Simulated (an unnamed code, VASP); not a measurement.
# Al34Ga20O81 (amorphous 37Ga2O3-63Al2O3 (mol %)): VASP beside the unnamed code, part 2 of 2

One calculation is typed for both programs; each brings its own data sets. How far apart do they land? Of the first pair: The structure shown is the start of the unnamed-code relaxation below; VASP solves that cell, so the two are compared at the walk's first step.

VASP 6.6.1 and the unnamed code.

So far. Step 3 (VASP: single point, PBE, start cell, pair 1): The run ends at a pressure of 13.21 GPa, with forces up to 0.78 eV/Å.

## 6. VASP: single point, PBE, relaxed atoms in a fixed cell, pair 2

Level of this step: PBE; plane waves and PAW (Ga_d, Al, O) (VASP).

The same cell, functional and mesh now go to VASP, with its own data sets.

INCAR

```
SYSTEM = Al34Ga20O81
PREC = Accurate
ENCUT = 600
EDIFF = 1E-06
NELM = 120
ISMEAR = 0
SIGMA = 0.01
LREAL = Auto
ALGO = Normal
GGA = PE
NBANDS = 518
LORBIT = 11
LWAVE = .FALSE.
LCHARG = .FALSE.
ISIF = 2
LASPH = .TRUE.
GGA_COMPAT = .FALSE.
EFERMI = MIDGAP
```

POSCAR

```
Al34Ga20O81
1.0
   11.0039700000     -0.1221100000     -0.0720500000
   -0.1221100000     11.2860600000     -0.0514400000
   -0.0720500000     -0.0514400000     10.8983400000
Ga Al O
20 34 81
Direct
    0.6816600000      0.8293000000      0.4772900000
    0.2434100000      0.6229000000      0.3611500000
    0.3215900000      0.2167800000      0.3826500000
    0.5680600000      0.6076600000      0.8221000000
    0.0948000000      0.4101500000      0.6946400000
    0.8455700000      0.4199800000      0.8396300000
    0.2249100000      0.7766200000      0.1347900000
    0.5305900000      0.8946300000      0.7659800000
    0.7497200000      0.5212400000      0.3178100000
    0.4500600000      0.5782600000      0.0830000000
    0.1549700000      0.4567500000      0.1570100000
    0.3785500000      0.7792700000      0.5149700000
    0.3784500000      0.5193100000      0.6247200000
    0.8636200000      0.1376600000      0.9925400000
    0.4721700000      0.8499000000      0.0541300000
    0.9618800000      0.6445000000      0.2001200000
    0.8667000000      0.7132700000      0.7380000000
    0.7127100000      0.9407700000      0.9549400000
    0.3144400000      0.4319700000      0.8818300000
    0.3258500000      0.2054900000      0.1286100000
    0.9425200000      0.8241100000      0.0039500000
    0.1424600000      0.8850900000      0.4732400000
    0.8520400000      0.3811600000      0.1282100000
    0.0770500000      0.5874800000      0.9196100000
    0.3241900000      0.7306000000      0.8531200000
    0.4331200000      0.2940300000      0.5960100000
    0.2000600000      0.9839300000      0.9953800000
    0.7466900000      0.0231000000      0.6613700000
    0.0254500000      0.9433200000      0.2193100000
    0.6621400000      0.5969600000      0.5492300000
[... 99 atom lines left out ...]
    0.9581600000      0.6605500000      0.0017400000
    0.2847700000      0.8955900000      0.8745000000
    0.8084100000      0.3662800000      0.2851700000
    0.2010500000      0.2687700000      0.4909900000
    0.9021700000      0.6116000000      0.3632500000
    0.5923100000      0.2923000000      0.6068500000
```

KPOINTS

```
Automatic mesh
0
Gamma
1 1 1
0 0 0
```

Potentials, in the order of the species: Ga_d, Al and O (PBE family, release 64).

The run is started by

```sh
$ export OMP_NUM_THREADS=3
$ mpirun -np 1 vasp_gam
```

The program printed:

```text
[... set-up lines as in an earlier step ...]
 entering main loop
       N       E                     dE             d eps       ncg     rms          rms(c)
DAV:   1     0.239905180313E+05    0.23991E+05   -0.34171E+05  1044   0.289E+03
DAV:   2     0.537891705334E+04   -0.18612E+05   -0.17571E+05  1036   0.903E+02
DAV:   3    -0.289863848405E+03   -0.56688E+04   -0.52586E+04  1420   0.366E+02
DAV:   4    -0.101324167980E+04   -0.72338E+03   -0.71210E+03  1496   0.138E+02
[...]
DAV:  17    -0.911859457999E+03   -0.68910E-05   -0.85949E-05  1312   0.329E-02    0.647E-03
DAV:  18    -0.911859458043E+03   -0.43703E-07   -0.11022E-05  1104   0.217E-02    0.435E-03
DAV:  19    -0.911859458322E+03   -0.27904E-06   -0.87307E-06   992   0.840E-03
   1 F= -.91185946E+03 E0= -.91185946E+03  d E =0.000000E+00
```

Parts of OUTCAR (step 6):

```text
  Total       57.2452353     71.6437840     64.4554797      7.2187549      6.4171691      1.8443853
  in kB       67.7763857     84.8237711     76.3130665      8.5467570      7.5977070      2.1836886
  external PRESSURE =      76.3044077 kB  Pullay stress =       0.0000000 kB

 POSITION                                       TOTAL-FORCE (eV/Angst)
 -----------------------------------------------------------------------------------
      7.36531      9.25174      5.10990         0.012460      0.034597     -0.009098
      2.57639      6.98179      3.88636        -0.036970     -0.023815      0.008967
      3.48473      2.38764      4.13593        -0.010589      0.018722     -0.023970
[...]
8.98207      5.12390     10.79295        -0.036139      0.030400      0.026445
      8.24072      8.71172     -0.01679         0.011502     -0.019735      0.012089
      5.73269      9.54033      5.99539        -0.002989      0.012702      0.024118
      4.08407      6.41346      8.91701        -0.007503      0.032621     -0.006771
     10.12756      0.34725      3.27179        -0.001267     -0.007152     -0.006021
      6.46813      6.19618     10.69015         0.035993     -0.010685      0.039101
      7.74967      9.69025      3.34787         0.004068     -0.003940     -0.028348
      5.93461      6.42865      7.07905         0.009807      0.008068     -0.028861
      8.64329     10.45396      5.74943         0.017552      0.024543     -0.004434
     10.82679      7.38512      6.83223         0.034132     -0.001638     -0.014477
[...]
-----------------------------------------------------------------------------------
    total drift:                                0.023195     -0.007676     -0.013609

  FREE ENERGIE OF THE ION-ELECTRON SYSTEM (eV)
  ---------------------------------------------------
  free  energy   TOTEN  =      -911.8594583220 eV

  energy  without entropy=     -911.8594583220  energy(sigma->0) =     -911.85945832

[... 1 part as in an earlier step ...]

[... 2 further parts left out ...]
[key lines of the parts left out:]
E-fermi :   6.2702
```

The run ends at a pressure of 7.63 GPa, with forces up to 0.068 eV/Å.

## 7. Side by side

What differs besides the data sets and the points named for the pairs above, as far as they apply: the cutoff is 420 eV in the unnamed code and 600 eV in VASP (PREC = Accurate, projectors in real space). Total energies have different zeros and are not compared.

The two programs side by side:

```
              quantity  unnamed  VASP  difference
        pressure (GPa)    7.64   7.63        0.00
gap on the k mesh (eV)   2.865  2.843      +0.021
```

The largest component of a force difference here is 57 meV/Å. A gap on the mesh is an upper bound, since the band edges may lie between its points.

## 8. Summary of results

```json
{"r.m.s. force difference (single point, PBE, start cell, pair 1)": "8.4 % of the r.m.s. force", "r.m.s. force difference (single point, PBE, relaxed atoms in a fixed cell, pair 2)": "18 meV/Å"}
```

The r.m.s. force difference is 8.4 % of the r.m.s. force (single point, PBE, start cell, pair 1), beyond the 3 % picked in this series as the mark of a large difference. What causes the difference of the single point, PBE, start cell, pair 1 pair stays open here. What causes the difference of the single point, PBE, relaxed atoms in a fixed cell, pair 2 pair stays open here. How closely two codes agree says nothing of how well the functional describes the real material.

[Lines on the potential files, build, host, timing and source positions are cut from VASP's logs without a mark.]

[Logs are printed without paths, hosts, clocks, repeated set-up lines and the standing remarks that a program may print on its own settings, such as how far it seeks lower states.]

[Hosts, paths, dates, database ids (printed as entryN), source tags and the programs' standing remarks are cut or masked in the printed files.]

[VASP runs that did not converge can be left out without a line of their own.]
